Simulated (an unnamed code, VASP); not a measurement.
# Ir (dimer Ir chain): VASP beside the unnamed code, part 2 of 2

Wanted: the spread between two codes on one cell, functional and k mesh. Of the first pair: The structure shown is the start of the unnamed-code relaxation below; VASP solves that cell, so the two are compared at the walk's first step.

VASP 6.6.1 and the unnamed code.

So far: Starting point; the unnamed code: relaxation, PBE; VASP: single point, PBE, start cell, pair 1.

### Step 3. VASP: single point, PBE, start cell, pair 1 (continued)

Level of this step: VASP Kohn-Sham DFT of a periodic cell, PBE, VASP PAW PBE potentials, recommended; plane waves and PAW (Ir) (VASP).

Numbers of over 12 decimals in the logs are rounded to 6 here.

Parts of OUTCAR (step 3):

```text
 ion  position               nearest neighbor table
   1  0.500  0.500  0.000-   2 2.41   2 2.95
   2  0.500  0.500  0.450-   1 2.41   1 2.95

----------------------------------------------------------------------------------------

  volume of cell :     301.3875

  direct lattice vectors                    reciprocal lattice vectors
     7.500000000  0.000000000  0.000000000     0.133333333  0.000000000  0.000000000
     0.000000000  7.500000000  0.000000000     0.000000000  0.133333333  0.000000000
     0.000000000  0.000000000  5.358000000     0.000000000  0.000000000  0.186636805

 Following reciprocal coordinates:
            Coordinates               Weight
  0.000000  0.000000  0.000000      1.000000
  0.000000  0.000000  0.066667      2.000000
  0.000000  0.000000  0.133333      2.000000
  0.000000  0.000000  0.200000      2.000000
  0.000000  0.000000  0.266667      2.000000
  0.000000  0.000000  0.333333      2.000000
  0.000000  0.000000  0.400000      2.000000
  0.000000  0.000000  0.466667      2.000000
   k-points           NKPTS =      8   k-points in BZ     NKDIM =      8   number of bands    NBANDS=     16
   number of dos      NEDOS =    301   number of ions     NIONS =      2
   total plane-waves  NPLWV = 125440
   dimension x,y,z NGX =    56 NGY =   56 NGZ =   40
   dimension x,y,z NGXF=   112 NGYF=  112 NGZF=   80
   ions per type =               2
   NGX,Y,Z   is equivalent  to a cutoff of  12.41, 12.41, 12.41 a.u.
   NGXF,Y,Z  is equivalent  to a cutoff of  24.83, 24.83, 24.82 a.u.
 SYSTEM =  Ir
   PREC   = accura    normal or accurate (medium, high low for compatibility)
   ISTART =      0    job   : 0-new  1-cont  2-samecut
   ICHARG =      2    charge: 1-file 2-atom 10-const
   ISPIN  =      1    spin polarized calculation?
   LNONCOLLINEAR =      F non collinear calculations
   LSORBIT =      F    spin-orbit coupling
   LASPH  =      T    aspherical Exc in radial PAW
   ENCUT  =  520.0 eV  38.22 Ry    6.18 a.u.  13.95 13.95  9.96*2*pi/ulx,y,z
   NELM   =    100;   NELMIN=  2; NELMDL= -5     # of ELM steps
   EDIFF  = 0.1E-05   stopping-criterion for ELM
   LREAL  =      F    real-space projection
   EDIFFG = 0.1E-04   stopping-criterion for IOM
   NSW    =      0    number of steps for IOM
   IBRION =     -1    ionic relax: 0-MD 1-quasi-New 2-CG
   NFREE  =      0    steps in history (QN), initial steepest desc. (CG)
   ISIF   =      2    stress and relaxation
   ISYM   =      2    0-nonsym 1-usesym 2-fastsym
   POTIM  = 0.5000    time-step for ionic-motion
   TEBEG  =    0.0;   TEEND  =   0.0 temperature during run
   PSTRESS=    0.0 pullay stress
   NELECT =      18.0000    total number of electrons
   NUPDOWN=      -1.0000    fix difference up-down
   EMIN   =  10.00;   EMAX   =-10.00  energy-range for DOS
   EFERMI =   0.00;   METHOD = LEGACY
   ISMEAR =    -1;   SIGMA  =   0.05  broadening in eV -4-tet -1-fermi 0-gaus
   EFERMI_NEDOS =   21; number of points for ismear=-14 and -15
   IALGO  =     38    algorithm
   IMIX   =      4    mixing-type and parameters
     AMIX     =   0.40;   BMIX     =  1.00
     AMIX_MAG =   1.60;   BMIX_MAG =  1.00
  volume/ion in A,a.u.               =     150.69      1016.93
  Fermi-wavevector in a.u.,A,eV,Ry     =   0.639917  1.209269  5.571508  0.409494
  Thomas-Fermi vector in A             =   1.705752
   LORBIT       =      0    0 simple, 1 ext, 2 COOP (PROOUT), +10 PAW based schemes
   GGA     = PE    functional components
   LHFCALC =     F    Hartree Fock is set to
   AEXX    =    0.0000 exact exchange contribution
[...]
NGX is ok and might be reduce to    54
   NGX = 27   NGY = 27   NGZ = 19

 number of electron      18.0000004 magnetization

 Free energy of the ion-electron system (eV)
  ---------------------------------------------------
  PAW double counting   =      1201.61761357    -1123.53077836
  entropy T*S    EENTRO =        -0.12477299
  ext. energy  EPLUGINS =         0.00000000
  ---------------------------------------------------
  free energy    TOTEN  =        -8.21490078 eV

  energy without entropy =       -8.09012779  energy(sigma->0) =       -8.15251429

 E-fermi :  -4.4104

 val. band max:       -4.4122900188   @ k =   0.0000   0.0000   0.0667
 cond. band min:      -4.4065384110   @ k =   0.0000   0.0000   0.0000
 fundamental gap:      0.0057516077
 Fermi energy:        -4.4104187879

 k-point     1 :       0.0000    0.0000    0.0000
  band No.  band energies     occupation
      1      -9.2464      2.00000
      2      -7.0176      2.00000
      3      -7.0176      2.00000
      4      -5.6483      2.00000
      5      -5.1828      2.00000
      6      -5.1758      2.00000
      7      -4.4065      0.96122
      8      -4.4054      0.95029
      9      -4.0778      0.00258
     10      -3.5798      0.00000
     11      -3.5798      0.00000
     12      -0.7797      0.00000
     13      -0.7797      0.00000
     14      -0.4029      0.00000
     15       0.9802      0.00000
     16       1.8822      0.00000

 k-point     2 :       0.0000    0.0000    0.0667
  band No.  band energies     occupation
      1      -9.1979      2.00000
      2      -6.9981      2.00000
      3      -6.9981      2.00000
      4      -5.6367      2.00000
      5      -5.1770      2.00000
      6      -5.1701      2.00000
      7      -4.4135      1.03036
      8      -4.4123      1.01871
      9      -4.0970      0.00378
     10      -3.6405      0.00000
     11      -3.6405      0.00000
     12      -0.7770      0.00000
     13      -0.7185      0.00000
     14      -0.7185      0.00000
     15       1.0004      0.00000
     16       2.2675      0.00000

 k-point     3 :       0.0000    0.0000    0.1333
  band No.  band energies     occupation
      1      -9.0534      2.00000
      2      -6.9408      2.00000
      3      -6.9408      2.00000
      4      -5.6024      2.00000
      5      -5.1601      2.00000
      6      -5.1534      2.00000
      7      -4.4336      1.22763
      8      -4.4322      1.21454
      9      -4.1532      0.01160
     10      -3.8063      0.00001
     11      -3.8063      0.00001
     12      -1.5449      0.00000
     13      -0.5491      0.00000
     14      -0.5491      0.00000
     15       1.0654      0.00000
     16       2.4289      0.00000

------------------------ aborting loop because EDIFF is reached ----------------------------------------

  FORCE on cell =-STRESS in cart. coord.  units (eV):
  Direction    XX          YY          ZZ          XY          YZ          ZX
  --------------------------------------------------------------------------------------
  augment    83.67196    83.67196    69.67429    -0.00000    -0.00000    -0.00000
  -------------------------------------------------------------------------------------
  Total       -0.2407026     -0.2407026    -15.7030632      0.0000000      0.0000000      0.0000000
  in kB       -1.2795759     -1.2795759    -83.4775561      0.0000000      0.0000000      0.0000000
  external PRESSURE =     -28.6789026 kB  Pullay stress =       0.0000000 kB

 VOLUME and BASIS-vectors are now :
 -----------------------------------------------------------------------------
  energy-cutoff  :      520.00
  volume of cell :      301.39
      direct lattice vectors                 reciprocal lattice vectors
     7.500000000  0.000000000  0.000000000     0.133333333  0.000000000  0.000000000
     0.000000000  7.500000000  0.000000000     0.000000000  0.133333333  0.000000000
     0.000000000  0.000000000  5.358000000     0.000000000  0.000000000  0.186636805

 POSITION                                       TOTAL-FORCE (eV/Angst)
 -----------------------------------------------------------------------------------
      3.75000      3.75000      0.00000         0.000000      0.000000      0.691602
      3.75000      3.75000      2.41110         0.000000     -0.000000     -0.691602
 -----------------------------------------------------------------------------------
    total drift:                                0.000000      0.000000     -0.000000

  FREE ENERGIE OF THE ION-ELECTRON SYSTEM (eV)
  ---------------------------------------------------
  free  energy   TOTEN  =        -8.2149007830 eV

  energy  without entropy=       -8.0901277888  energy(sigma->0) =       -8.15251429

[... 5 further parts left out ...]
```

### Step 4. Side by side

Known differences besides the potentials themselves: the data sets hold 34 valence electrons in the unnamed code (on its default PAW (the set named soft_2) files) and 18 in VASP; the cutoff is 420 eV in the unnamed code and 520 eV in VASP. Total energies have different zeros and are not compared.

Forces (eV/Å; atoms numbered as in POSCAR):

| atom | unnamed code x, y, z | VASP x, y, z |
| --- | --- | --- |
| Ir1 | 0.000, 0.000, 0.815 | 0.000, 0.000, 0.692 |
| Ir2 | 0.000, 0.000, -0.815 | 0.000, 0.000, -0.692 |

The forces differ by 71 meV/Å r.m.s., which is 17.9 % of the r.m.s. force of 0.399 eV/Å (both taken over all components).

### Step 5. The unnamed code: relaxation, PBE

This run makes the geometry at which the two programs are then compared. The cell compared in this pair holds 256.24 Å³, against 301.39 Å³ for the pair before.

The structure compared here is the end of the unnamed-code relaxation.

This is the run of step 2 again, met here at its other cell.

### Step 6. VASP: single point, PBE, cell relaxed in part, pair 2

The same cell, functional, mesh and smearing now go to VASP, with its own data sets.

INCAR reads:

```
PREC = Accurate
ENCUT = 520
EDIFF = 1E-6
ISMEAR = -1
SIGMA = 0.05
LREAL = F
LASPH = T
NELM = 80
ALGO = Normal
ISIF = 2
LWAVE = F
LCHARG = F
GGA = PE
NBANDS = 16
```

POSCAR reads:

```
Ir
1.0
    7.5000000000      0.0000000000      0.0000000000
    0.0000000000      7.5000000000      0.0000000000
    0.0000000000      0.0000000000      4.5553933852
Ir
2
Direct
    0.5000000000      0.5000000000     -0.0249959185
    0.5000000000      0.5000000000      0.4749959185
```

KPOINTS reads:

```
Automatic mesh
0
Gamma
  1 1 15
```

Potentials, in the order of the species: Ir (PBE family, release 64).

Command:

```console
> mpirun -np 1 vasp_std > vasp.out
```

The program printed:

```text
[... set-up lines as in an earlier step ...]
 entering main loop
N       E                     dE             d eps       ncg     rms          rms(c)
DAV:   1     0.114761577912E+03    0.11476E+03   -0.54529E+03   256   0.800E+02
DAV:   2     0.345383150981E+01   -0.11131E+03   -0.92093E+02   320   0.191E+02
DAV:   3    -0.102015109224E+02   -0.13655E+02   -0.12239E+02   320   0.641E+01
DAV:   4    -0.105220490390E+02   -0.32054E+00   -0.31857E+00   296   0.136E+01
[...]
DAV:  10    -0.100386754555E+02   -0.27440E-04   -0.69825E-05   256   0.477E-02    0.308E-02
DAV:  11    -0.100386788557E+02   -0.34003E-05   -0.19446E-05   256   0.238E-02    0.519E-03
DAV:  12    -0.100386789597E+02   -0.10393E-06   -0.56311E-07   232   0.516E-03
   1 F= -.10038679E+02 E0= -.99997883E+01  d E =-.777813E-01
```

OUTCAR, selected parts (step 6):

```text
 POSITION                                       TOTAL-FORCE (eV/Angst)
 -----------------------------------------------------------------------------------
      3.75000      3.75000      4.44153         0.000000      0.000000     -0.001118
      3.75000      3.75000      2.16379         0.000000     -0.000000      0.001118
 -----------------------------------------------------------------------------------
    total drift:                                0.000000      0.000000      0.000006

  FREE ENERGIE OF THE ION-ELECTRON SYSTEM (eV)
  ---------------------------------------------------
  free  energy   TOTEN  =       -10.0386789597 eV

  energy  without entropy=       -9.9608976927  energy(sigma->0) =       -9.99978833

[... 1 further part left out ...]
[key lines of the parts left out:]
E-fermi :  -4.0168
```

### Step 7. Differences

What differs besides the data sets and the points named for the pairs above, as far as they apply: the data sets hold 34 valence electrons in the unnamed code (on its default PAW (the set named soft_2) files) and 18 in VASP; the unnamed code's pressure holds a Pulay correction, VASP's none. Total energies have different zeros and are not compared.

Compared:

| quantity | unnamed code | VASP | difference |
| --- | --- | --- | --- |
| pressure (GPa) | -0.09 | -0.07 | -0.01 |

### Step 8. Outcome

```
r.m.s. force difference (single point, PBE, start cell, pair 1)          : 18 % of the r.m.s. force
difference in pressure (single point, PBE, cell relaxed in part, pair 2) : -0.013 GPa
```

In words: The r.m.s. force difference is 18 % of the r.m.s. force (single point, PBE, start cell, pair 1), beyond the 3 % picked in this series as the mark of a large difference. The data sets hold unlike numbers of valence electrons (34 in the unnamed code and 18 in VASP), so part of the differences may come from the potentials. What causes the difference of the single point, PBE, start cell, pair 1 pair stays open here. Such differences can come from data sets, numerical settings and the points named under the comparisons, not from the functional's error against experiment.

[Lines on the potential files, build, host, timing and source positions are cut from VASP's logs without a mark.]

[Logs are printed without paths, hosts, clocks, repeated set-up lines and the standing remarks that a program may print on its own settings, such as how far it seeks lower states.]

[Hosts, paths, dates, database ids (printed as entryN), source tags and the programs' standing remarks are cut or masked in the printed files.]

[VASP runs that did not converge can be left out without a line of their own.]
